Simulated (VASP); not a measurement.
These are PBEsol GGA, VASP's PBE PAW potentials (set 64) (plane waves; VASP) values and carry that method's errors.

Gaps are without spin-orbit coupling.

Order these relaxed crystals by band gap, smallest first: C, Fd-3m (227); CdTe, P6_3mc (186); SiS2, I-42d (122); BaTiO3, R3m (160).

CdTe, P6_3mc (186) (0.70 eV), BaTiO3, R3m (160) (2.30 eV), SiS2, I-42d (122) (2.95 eV), C, Fd-3m (227) (4.03 eV)
